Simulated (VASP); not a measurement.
VASP runs on BaTe (space group Fm-3m) share one base input (PBE GGA, plane waves, VASP's PBE PAW potentials (set 64)) and change the settings named in each case.

**KPOINTS**
```
Automatic mesh
0
Gamma
6 6 6
0 0 0
```

### INCAR
```
# general
SYSTEM =BaTe
PREC   =Accurate
ENCUT  =300   # plane-wave cut-off (eV)
LREAL  =.FALSE.   # projection in real space or not
LASPH  =.TRUE.

# electronic loop
EDIFF  =1E-6
NELM   =100   # most electronic steps
ALGO   =Normal   # blocked Davidson
LMAXMIX=4   # l cut-off of mixed one-centre charges

# smearing
ISMEAR =-1
SIGMA  =0.05   # width (eV)

# functional
GGA    =PE

# ions
ISIF   =2

# output
LWAVE  =.FALSE.
LCHARG =.FALSE.
```

### POSCAR
```
BaTe
1
    0.0000000000     3.4665770000     3.4665770000
    3.4665770000     0.0000000000     3.4665770000
    3.4665770000     3.4665770000     0.0000000000
Ba Te
1 1
Direct
  0.0000000000   0.0000000000   0.0000000000
  0.5000000000   0.5000000000   0.5000000000
```

POTCAR, in this order: Ba_sv Te (PBE.64 set). Program: vasp_std.

```json
[
 {"change": "base run", "E(σ→0) (eV/atom)": "-4.2958", "pressure (GPa)": "2.19", "gap on the mesh (eV)": "1.45"},
 {"change": "GGA removed, POTCAR Ba_sv Te (LDA.64 set)", "E(σ→0) (eV/atom)": "(withheld)", "pressure (GPa)": "(withheld)", "gap on the mesh (eV)": "(withheld)"},
 {"change": "GGA_COMPAT = .FALSE., LNONCOLLINEAR = .TRUE., LSORBIT = .TRUE., MAGMOM = 0.0 0.0 0.0 0.0 0.0 0.0, program vasp_ncl", "E(σ→0) (eV/atom)": "-4.4409", "pressure (GPa)": "2.19", "gap on the mesh (eV)": "1.17"},
 {"change": "KPOINTS 5×5×5 Γ-centred mesh", "E(σ→0) (eV/atom)": "(withheld)", "pressure (GPa)": "(withheld)", "gap on the mesh (eV)": "(withheld)"}
]
```

What belongs in the gaps?

- KPOINTS 5×5×5 Γ-centred mesh, E(σ→0) (eV/atom): -4.2949
- KPOINTS 5×5×5 Γ-centred mesh, pressure (GPa): 2.21
- KPOINTS 5×5×5 Γ-centred mesh, gap on the mesh (eV): 1.55
- GGA removed, POTCAR Ba_sv Te (LDA.64 set), E(σ→0) (eV/atom): -4.8046
- GGA removed, POTCAR Ba_sv Te (LDA.64 set), pressure (GPa): -0.55
- GGA removed, POTCAR Ba_sv Te (LDA.64 set), gap on the mesh (eV): 1.33

Energies of different potentials or functionals have different zeros. At this cut-off the stress carries a Pulay error, which pulls relaxed volumes low. Unless said otherwise, spin-orbit coupling is left out, though it shifts the bands of the heavy elements here.

The structure comes from a computed database's BaTe entry; how it stands against other phases isn't given here. The cell was not relaxed at this level, and it may have been scaled.
